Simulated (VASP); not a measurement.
A convergence study with VASP on TiO₂ (rutile): a few settings are varied, all else stays as given below, so the limit is that of these other settings. The cell's lengths are 1 % over those of the tabulated start and one atom is moved, so it is off equilibrium.

```yaml
crystal:
  lattice:
    - [4.63590, 0.00000, 0.00000]
    - [0.00000, 4.63590, 0.00000]
    - [0.00000, 0.00000, 2.98960]
  atoms:
    - { symbol: Ti, position: [0.00000, 0.00000, 0.00000] }
    - { symbol: Ti, position: [0.50000, 0.50000, 0.50000] }
    - { symbol: O, position: [0.30500, 0.30500, 0.00000] }
    - { symbol: O, position: [0.80500, 0.19500, 0.50000] }
    - { symbol: O, position: [0.19500, 0.80500, 0.50000] }
    - { symbol: O, position: [0.70807, 0.69500, 0.00000] }
```

The numbers are results of LDA (Ceperley-Alder, Perdew-Zunger), VASP's LDA PAW potentials (set 64) (plane waves; VASP 6.6.1), not measurements. The last row used: ADDGRID = .TRUE., 600 eV cut-off, 6×6×8 Γ-centred mesh, Gaussian smearing of 0.050 eV, potentials Ti_sv O.

Gaps are read on the run's mesh, which can miss a band edge.

| setting | E (eV/atom) | pressure (GPa) | largest force (eV/Å) | gap on the mesh (eV) | plane waves |
|---|---|---|---|---|---|
| ADDGRID = unset, ENCUT = 300, PREC = Low | -9.8712 | -60.54 | 0.857 | 1.611 | 784 |
| ADDGRID = unset, ENCUT = 300, PREC = Normal | -9.8705 | -60.55 | 0.862 | 1.611 | 784 |
| ADDGRID = .TRUE., ENCUT = 300, PREC = Normal | -9.8705 | -60.54 | 0.862 | 1.611 | 784 |
| ADDGRID = unset, ENCUT = 300, PREC = Accurate | -9.8677 | (withheld) | 0.856 | 1.611 | 784 |
| ADDGRID = .TRUE., ENCUT = 300, PREC = Accurate | -9.8677 | -60.51 | 0.856 | 1.611 | 784 |
| ADDGRID = unset, ENCUT = 400, PREC = Low | -9.7784 | -19.97 | 0.797 | 1.629 | 1188 |
| ADDGRID = unset, ENCUT = 400, PREC = Normal | -9.7776 | -19.98 | 0.803 | 1.630 | 1188 |
| ADDGRID = .TRUE., ENCUT = 400, PREC = Normal | -9.7777 | -19.98 | 0.803 | 1.630 | 1188 |
| ADDGRID = unset, ENCUT = 400, PREC = Accurate | -9.7772 | -20.02 | 0.802 | 1.630 | 1188 |
| ADDGRID = .TRUE., ENCUT = 400, PREC = Accurate | -9.7772 | -20.03 | 0.802 | 1.630 | 1188 |
| ADDGRID = unset, ENCUT = 500, PREC = Low | -9.7678 | -13.73 | 0.798 | 1.623 | 1648 |
| ADDGRID = unset, ENCUT = 500, PREC = Normal | -9.7670 | -13.74 | 0.804 | 1.623 | 1648 |
| ADDGRID = .TRUE., ENCUT = 500, PREC = Normal | -9.7670 | -13.74 | 0.803 | 1.623 | 1648 |
| ADDGRID = unset, ENCUT = 500, PREC = Accurate | -9.7669 | -13.76 | 0.803 | 1.623 | 1648 |
| ADDGRID = .TRUE., ENCUT = 500, PREC = Accurate | -9.7669 | -13.76 | 0.803 | 1.623 | 1648 |
| ADDGRID = unset, ENCUT = 600, PREC = Low | (withheld) | -13.90 | 0.798 | 1.624 | 2170 |
| ADDGRID = unset, ENCUT = 600, PREC = Normal | -9.7682 | -13.90 | 0.804 | 1.624 | 2170 |
| ADDGRID = .TRUE., ENCUT = 600, PREC = Normal | -9.7682 | -13.91 | 0.804 | 1.624 | 2170 |
| ADDGRID = unset, ENCUT = 600, PREC = Accurate | -9.7682 | -13.90 | 0.804 | 1.624 | 2170 |
| ADDGRID = .TRUE., ENCUT = 600, PREC = Accurate | -9.7682 | -13.91 | 0.804 | 1.624 | 2170 |

Q: What belongs in the gaps?

A: 
- ADDGRID = unset, ENCUT = 300, PREC = Accurate, pressure (GPa): -60.50
- ADDGRID = unset, ENCUT = 600, PREC = Low, E (eV/atom): -9.7690

Left out are rungs that failed or repeat a setting and relaxations that didn't move; long series are thinned to 24 rows.

The compound is TiO2 in the rutile structure. The cell was not relaxed at this level, it is distorted from the ideal structure.
